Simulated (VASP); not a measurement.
# BF (P4_2/mmc) in VASP: reference runs

How does BF come out in PBE? The cell is run as given.

Program: VASP 6.6.1. These are calculated values, not measurements. Logs are shortened: lines on timing, memory, paths and dates and some standing lists are left out, and cuts for length are marked.

### 1 The structure

Symmetry: P4_2/mmc, No. 131, tetragonal system. The conventional cell has a = 2.912 Å, b = 2.912 Å, c = 5.165 Å, α = 90.00°, β = 90.00°, γ = 90.00°. Around B (site symmetry mmm) lie 4 F at 1.95 Å. F (site symmetry -4m2) has 4 B at 1.95 Å as nearest neighbours.

The cell was built by a generator and needn't be a form met in nature.

### 2 Single point, PBE

INCAR reads:

```
ALGO     = Normal         # electronic algorithm
EDIFF    = 1E-7           # SCF threshold, eV
ENCUT    = 520            # plane-wave cutoff, eV
GGA      = PE             # functional
ISIF     = 2              # what is computed and relaxed
ISMEAR   = -1             # smearing method
LASPH    = True           # aspherical terms in the spheres
LCHARG   = False          # write CHGCAR
LREAL    = False          # projectors in reciprocal space
LWAVE    = False          # write WAVECAR
NBANDS   = 18             # bands
NELM     = 80             # most SCF steps
PREC     = Accurate       # precision mode
SIGMA    = 0.05           # smearing width, eV
```

KPOINTS reads:

```
k-points
0
Gamma
  9 9 5
```

POSCAR reads:

```
BF
1.0
    2.9115261600      0.0000000000      0.0000000000
    0.0000000000      2.9115261600      0.0000000000
    0.0000000000      0.0000000000      5.1653836300
B F
2 2
Direct
    0.0000000000      0.5000000000      0.0000000000
    0.5000000000      0.0000000000      0.5000000000
    0.5000000000      0.5000000000      0.7500000000
    0.5000000000      0.5000000000      0.2500000000
```

Potentials or basis: VASP PAW PBE potentials, release 64 (B, F).

The run is started by

```sh
$ cat potpaw_PBE.64/B/POTCAR potpaw_PBE.64/F/POTCAR > POTCAR
$ mpirun -np 1 vasp_std > vasp.out
```

OUTCAR:

```text
EDIFF = 1E-7
   ENCUT = 520
   GGA = PE
   ISIF = 2
   ISMEAR = -1
   LASPH = True
   LREAL = False
   NELM = 80
   PREC = Accurate

 ion  position               nearest neighbor table
   1  0.000  0.500  0.000-   3 1.95   4 1.95   3 1.95   4 1.95
   2  0.500  0.000  0.500-   3 1.95   4 1.95   3 1.95   4 1.95
   3  0.500  0.500  0.750-   1 1.95   2 1.95   2 1.95   1 1.95
   4  0.500  0.500  0.250-   1 1.95   2 1.95   2 1.95   1 1.95

  LATTYP: Found a simple tetragonal cell.
 ALAT       =     2.9115261600
 C/A-ratio  =     1.7741154797

  Lattice vectors:

 A1 = (   2.9115261600,   0.0000000000,   0.0000000000)
 A2 = (   0.0000000000,   2.9115261600,   0.0000000000)
 A3 = (   0.0000000000,   0.0000000000,   5.1653836300)

Analysis of symmetry for initial positions (statically):
=====================================================================
 Subroutine PRICEL returns:
 Original cell was already a primitive cell.

 Routine SETGRP: Setting up the symmetry group for a
 simple tetragonal supercell.

 Subroutine GETGRP returns: Found 16 space group operations
 (whereof  8 operations were pure point group operations)
 out of a pool of 16 trial point group operations.

The static configuration has the point symmetry D_2h.
 The point group associated with its full space group is D_4h.

Analysis of symmetry for dynamics (positions and initial velocities):
=====================================================================
 Subroutine PRICEL returns:
 Original cell was already a primitive cell.

 Routine SETGRP: Setting up the symmetry group for a
 simple tetragonal supercell.

 Subroutine GETGRP returns: Found 16 space group operations
 (whereof  8 operations were pure point group operations)
 out of a pool of 16 trial point group operations.

The dynamic configuration has the point symmetry D_2h.
 The point group associated with its full space group is D_4h.

 Subroutine INISYM returns: Found 16 space group operations
 (whereof  8 operations are pure point group operations),
 and found     1 'primitive' translations

----------------------------------------------------------------------------------------

                                     Primitive cell

  volume of cell :      43.7869

  direct lattice vectors                    reciprocal lattice vectors
     2.911526160  0.000000000  0.000000000     0.343462482  0.000000000  0.000000000
     0.000000000  2.911526160  0.000000000     0.000000000  0.343462482  0.000000000
     0.000000000  0.000000000  5.165383630     0.000000000  0.000000000  0.193596463

  length of vectors
     2.911526160  2.911526160  5.165383630     0.343462482  0.343462482  0.193596463

  position of ions in fractional coordinates (direct lattice)
     0.000000000  0.500000000  0.000000000
     0.500000000  0.000000000  0.500000000
     0.500000000  0.500000000  0.750000000
     0.500000000  0.500000000  0.250000000

  ion indices of the primitive-cell ions
   primitive index   ion index
                 1           1
                 2           2
                 3           3
                 4           4

----------------------------------------------------------------------------------------

 KPOINTS: k-points

Automatic generation of k-mesh.
 Grid dimensions read from file:
 generate k-points for:    9    9    5

 Generating k-lattice:

  Cartesian coordinates                     Fractional coordinates (reciprocal lattice)
     0.038162498  0.000000000  0.000000000     0.111111111  0.000000000  0.000000000
     0.000000000  0.038162498  0.000000000     0.000000000  0.111111111  0.000000000
     0.000000000  0.000000000  0.038719293     0.000000000  0.000000000  0.200000000

  Length of vectors
     0.038162498  0.038162498  0.038719293

  Shift w.r.t. Gamma in fractional coordinates (k-lattice)
     0.000000000  0.000000000  0.000000000

 Subroutine IBZKPT returns following result:
 ===========================================

 Found     45 irreducible k-points:

 Following reciprocal coordinates:
            Coordinates               Weight
  0.000000  0.000000  0.000000      1.000000
  0.111111  0.000000  0.000000      4.000000
  0.222222  0.000000  0.000000      4.000000
  0.333333  0.000000  0.000000      4.000000
  0.444444  0.000000  0.000000      4.000000
  0.111111  0.111111  0.000000      4.000000
[... 16 lines left out ...]
  0.333333  0.111111  0.200000     16.000000
  0.444444  0.111111  0.200000     16.000000
 [... further k-points ...]
   k-points           NKPTS =     45   k-points in BZ     NKDIM =     45   number of bands    NBANDS=     18
   number of dos      NEDOS =    301   number of ions     NIONS =      4
   total plane-waves  NPLWV =  23040
   dimension x,y,z NGX =    24 NGY =   24 NGZ =   40
   dimension x,y,z NGXF=    48 NGYF=   48 NGZF=   80
   ions per type =               2   2
   NGX,Y,Z   is equivalent  to a cutoff of  13.70, 13.70, 12.87 a.u.
   NGXF,Y,Z  is equivalent  to a cutoff of  27.41, 27.41, 25.75 a.u.
 SYSTEM =  unknown system
   PREC   = accura    normal or accurate (medium, high low for compatibility)
   ISTART =      0    job   : 0-new  1-cont  2-samecut
   ICHARG =      2    charge: 1-file 2-atom 10-const
   ISPIN  =      1    spin polarized calculation?
   LNONCOLLINEAR =      F non collinear calculations
   LSORBIT =      F    spin-orbit coupling
   LASPH  =      T    aspherical Exc in radial PAW
   ENCUT  =  520.0 eV  38.22 Ry    6.18 a.u.   5.41  5.41  9.60*2*pi/ulx,y,z
   NELM   =     80;   NELMIN=  2; NELMDL= -5     # of ELM steps
   EDIFF  = 0.1E-06   stopping-criterion for ELM
   LREAL  =      F    real-space projection
   EDIFFG = 0.1E-05   stopping-criterion for IOM
   NSW    =      0    number of steps for IOM
   IBRION =     -1    ionic relax: 0-MD 1-quasi-New 2-CG
   NFREE  =      0    steps in history (QN), initial steepest desc. (CG)
   ISIF   =      2    stress and relaxation
   ISYM   =      2    0-nonsym 1-usesym 2-fastsym
   POTIM  = 0.5000    time-step for ionic-motion
   TEBEG  =    0.0;   TEEND  =   0.0 temperature during run
   PSTRESS=    0.0 pullay stress
   NELECT =      20.0000    total number of electrons
   NUPDOWN=      -1.0000    fix difference up-down
   EMIN   =  10.00;   EMAX   =-10.00  energy-range for DOS
   EFERMI =   0.00;   METHOD = LEGACY
   ISMEAR =    -1;   SIGMA  =   0.05  broadening in eV -4-tet -1-fermi 0-gaus
   EFERMI_NEDOS =   21; number of points for ismear=-14 and -15
   IALGO  =     38    algorithm
   IMIX   =      4    mixing-type and parameters
     AMIX     =   0.40;   BMIX     =  1.00
     AMIX_MAG =   1.60;   BMIX_MAG =  1.00
  volume/ion in A,a.u.               =      10.95        73.87
  Fermi-wavevector in a.u.,A,eV,Ry     =   1.260773  2.382515 21.627115  1.589548
  Thomas-Fermi vector in A             =   2.394266
   LORBIT       =      0    0 simple, 1 ext, 2 COOP (PROOUT), +10 PAW based schemes
   GGA     = PE    functional components
   LHFCALC =     F    Hartree Fock is set to
   AEXX    =    0.0000 exact exchange contribution
   IVDW    =     0    specifies the selected vdW correction
   LEPSILON=     F    determine dielectric tensor
   LRPA    =     F    only Hartree local field effects (RPA)
 non-spin polarized calculation
  energy-cutoff  :      520.00
  volume of cell :       43.79
 maximum number of plane-waves:      1196
 NGX is ok and might be reduce to    24
   NGX = 11   NGY = 11   NGZ = 19

 number of electron      19.9999998 magnetization

 Free energy of the ion-electron system (eV)
  ---------------------------------------------------
  ext. energy  EPLUGINS =         0.00000000
  ---------------------------------------------------
  free energy    TOTEN  =       -13.53011007 eV

  energy without entropy =      -13.52439846  energy(sigma->0) =      -13.52725426

 E-fermi :   2.7825     XC(G=0):  -9.9975

 val. band max:        2.7552319290   @ k =   0.4444   0.4444   0.2000
 cond. band min:       2.7936656467   @ k =   0.4444   0.4444   0.0000
 fundamental gap:      0.0384337177
 Fermi energy:         2.7824632286

 k-point     1 :       0.0000    0.0000    0.0000
  band No.  band energies     occupation
      1     -23.2461      2.00000
      2     -22.6480      2.00000
      3      -7.8180      2.00000
      4      -4.2276      2.00000
      5      -4.2276      2.00000
      6      -3.6668      2.00000
[... 10 lines left out ...]
     17      12.6751      0.00000
     18      14.3385      0.00000

 k-point     2 :       0.1111    0.0000    0.0000
  band No.  band energies     occupation
      1     -23.2185      2.00000
      2     -22.6242      2.00000
      3      -7.7410      2.00000
      4      -4.8168      2.00000
      5      -4.1968      2.00000
      6      -3.7787      2.00000
[... 10 lines left out ...]
     17      13.1463      0.00000
     18      14.7762      0.00000

 k-point     3 :       0.2222    0.0000    0.0000
  band No.  band energies     occupation
      1     -23.1472      2.00000
      2     -22.5616      2.00000
      3      -7.5347      2.00000
      4      -5.7505      2.00000
      5      -4.3370      2.00000
      6      -4.1177      2.00000
[... 10 lines left out ...]
     17      13.9555      0.00000
     18      15.9580      0.00000

 k-point     4 :       0.3333    0.0000    0.0000
  band No.  band energies     occupation
      1     -23.0638      2.00000
      2     -22.4897      2.00000
      3      -7.2768      2.00000
      4      -6.5164      2.00000
      5      -4.9444      2.00000
      6      -4.0254      2.00000
[... 375 lines left out ...]
      4      -5.6788      2.00000
      5      -4.4646      2.00000
      6      -4.4324      2.00000
[... 10 lines left out ...]
     17      14.6305      0.00000
     18      15.9692      0.00000

 k-point    23 :       0.3333    0.1111    0.2000
  band No.  band energies     occupation
      1     -22.9881      2.00000
      2     -22.5261      2.00000
      3      -6.9816      2.00000
      4      -6.3402      2.00000
      5      -5.0557      2.00000
      6      -4.3547      2.00000
[... 10 lines left out ...]
     17      15.1583      0.00000
     18      15.5425      0.00000

 k-point    24 :       0.4444    0.1111    0.2000
  band No.  band energies     occupation
      1     -22.9339      2.00000
      2     -22.4780      2.00000
      3      -6.8830      2.00000
      4      -6.6524      2.00000
      5      -5.4328      2.00000
      6      -4.2760      2.00000
[... 10 lines left out ...]
     17      14.8512      0.00000
     18      15.5509      0.00000

 [... further k-points ...]

------------------------ aborting loop because EDIFF is reached ----------------------------------------

  FORCE on cell =-STRESS in cart. coord.  units (eV):
  Direction    XX          YY          ZZ          XY          YZ          ZX
  --------------------------------------------------------------------------------------
  -------------------------------------------------------------------------------------
  Total       -2.5326642     -2.5326642      3.6318415      0.0000000      0.0000000      0.0000000
  in kB      -92.6710798    -92.6710798    132.8903639      0.0000000      0.0000000      0.0000000
  external PRESSURE =     -17.4839319 kB  Pullay stress =       0.0000000 kB

 VOLUME and BASIS-vectors are now :
 -----------------------------------------------------------------------------
  energy-cutoff  :      520.00
  volume of cell :       43.79
      direct lattice vectors                 reciprocal lattice vectors
     2.911526160  0.000000000  0.000000000     0.343462482  0.000000000  0.000000000
     0.000000000  2.911526160  0.000000000     0.000000000  0.343462482  0.000000000
     0.000000000  0.000000000  5.165383630     0.000000000  0.000000000  0.193596463

 POSITION                                       TOTAL-FORCE (eV/Angst)
 -----------------------------------------------------------------------------------
      0.00000      1.45576      0.00000        -0.000000     -0.000000     -0.000000
      1.45576      0.00000      2.58269        -0.000000     -0.000000     -0.000000
      1.45576      1.45576      3.87404         0.000000      0.000000      0.000000
      1.45576      1.45576      1.29135        -0.000000      0.000000      0.000000
 -----------------------------------------------------------------------------------
    total drift:                                0.000000     -0.000000     -0.000000

  FREE ENERGIE OF THE ION-ELECTRON SYSTEM (eV)
  ---------------------------------------------------
  free  energy   TOTEN  =       -13.5301100682 eV

  energy  without entropy=      -13.5243984600  energy(sigma->0) =      -13.52725426
```

It took 12 s on 1 thread of Intel Xeon 6975P-C (Granite Rapids), shared host; peak memory 0.16 GiB.

Results:

* Free energy: -13.5301 eV
* Pressure: -1.7 GPa
* Band gap on the k mesh: none (metal or under the smearing width)
